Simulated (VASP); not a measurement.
These are PBE GGA, VASP's PBE PAW potentials (set 64) (plane waves; VASP 6.6.1) values and carry that method's errors.

Input for VASP

File POSCAR:
```
Cu, (111) planes slid
18.758110
  0.1360827397   0.0000000000   0.0000000000
 -0.0680413965   0.1178511055   0.0000000000
 -0.0170103491  -0.0098209255   1.0000000000
Cu
9
Cart
  0.0000000680  -0.0000000393   0.0001000000
  0.0680413770   0.0392837116   0.1112110000
 -0.0000000538   0.0785674626   0.2223220000
 -0.0000000200  -0.0000000098   0.3334330000
  0.0680412890   0.0392837411   0.4445440000
  0.0000000453   0.0785673644   0.5556560000
  0.0000000111   0.0000000098   0.6667670000
  0.0680413881   0.0392836429   0.7778780000
 -0.0000000427   0.0785673938   0.8889890000
```

**INCAR**
```
SYSTEM=Cu, (111) planes slid
PREC=Normal; ENCUT=400; LREAL=Auto
LASPH=.True.; SYMPREC=1E-4
EDIFF=1E-6; NELM=100; NELMIN=4
ALGO=Normal; LMAXMIX=4
ISMEAR=1; SIGMA=0.1
GGA=PE
LWAVE=.False.; LCHARG=.False.; LORBIT=11
LVHAR=.True.
```

File KPOINTS:
```
Automatic mesh
0
Gamma
14 14 2
0 0 0
```

POTCAR, in this order: Cu (PBE.64 set). Program: vasp_std. Read from the step before: WAVECAR.

The resulting files:

### OSZICAR
```
       N       E                     dE             d eps       ncg     rms          rms(c)
DAV:   1    -0.334713411985E+02   -0.33471E+02   -0.34634E-05 20989   0.175E-01    0.150E-02
DAV:   2    -0.334713540929E+02   -0.12894E-04   -0.15917E-04 16556   0.519E-01    0.263E-02
DAV:   3    -0.334713382124E+02    0.15880E-04   -0.14703E-04 15867   0.465E-01    0.107E-02
DAV:   4    -0.334713353382E+02    0.28743E-05   -0.18155E-05 13204   0.175E-01    0.172E-03
DAV:   5    -0.334713354342E+02   -0.95975E-07   -0.16932E-06  8146   0.311E-02
   1 F= -.33471335E+02 E0= -.33471326E+02  d E =-.275123E-04
```

File OUTCAR:
```
------------------------ aborting loop because EDIFF is reached ----------------------------------------
  FORCE on cell =-STRESS in cart. coord.  units (eV):
  Direction    XX          YY          ZZ          XY          YZ          ZX
  --------------------------------------------------------------------------------------
  Total        1.7400512      1.4515984      1.6430586      0.2498071      0.3772245      0.6533867
  in kB       26.3371434     21.9711671     24.8690781      3.7810415      5.7096116      9.8895588
  external PRESSURE =      24.3924629 kB  Pullay stress =       0.0000000 kB
  volume of cell :      105.85
      direct lattice vectors                 reciprocal lattice vectors
     2.552655000  0.000000000  0.000000000     0.391748983  0.226176477  0.008885049
    -1.276328000  2.210664000  0.000000000     0.000000000  0.452352777  0.004442523
    -0.319082000 -0.184222000 18.758110000     0.000000000  0.000000000  0.053310275
 POSITION                                       TOTAL-FORCE (eV/Angst)
 -----------------------------------------------------------------------------------
      0.00000     -0.00000      0.00188         0.328906      0.189894      0.259496
      1.27633      0.73689      2.08611        -0.004136     -0.002388      0.010291
     -0.00000      1.47378      4.17034         0.003753      0.002167     -0.002168
     -0.00000     -0.00000      6.25457         0.005606      0.003237     -0.001124
      1.27633      0.73689      8.33881        -0.000000      0.000000      0.000000
      0.00000      1.47378     10.42306        -0.005606     -0.003237      0.001124
      0.00000      0.00000     12.50729        -0.003753     -0.002167      0.002168
      1.27633      0.73689     14.59152         0.004136      0.002388     -0.010291
     -0.00000      1.47378     16.67575        -0.328906     -0.189894     -0.259496
 -----------------------------------------------------------------------------------
    total drift:                               -0.000206      0.000211      0.001149
  FREE ENERGIE OF THE ION-ELECTRON SYSTEM (eV)
  ---------------------------------------------------
  free  energy   TOTEN  =       -33.4713354342 eV

  energy  without entropy=      -33.4713079219  energy(sigma->0) =      -33.47132626

 total charge

# of ion       s       p       d       tot
------------------------------------------
    1        0.451   0.386   9.175  10.013
    2        0.449   0.385   9.172  10.006
    3        0.449   0.385   9.172  10.006
    4        0.449   0.385   9.172  10.006
    5        0.449   0.385   9.172  10.006
    6        0.449   0.385   9.172  10.006
    7        0.449   0.385   9.172  10.006
    8        0.449   0.385   9.172  10.006
    9        0.451   0.386   9.175  10.013
--------------------------------------------------
tot          4.045   3.469  82.555  90.069
```
(Selected blocks of OUTCAR.)

The cell is a supercell, built from Cu (fcc).
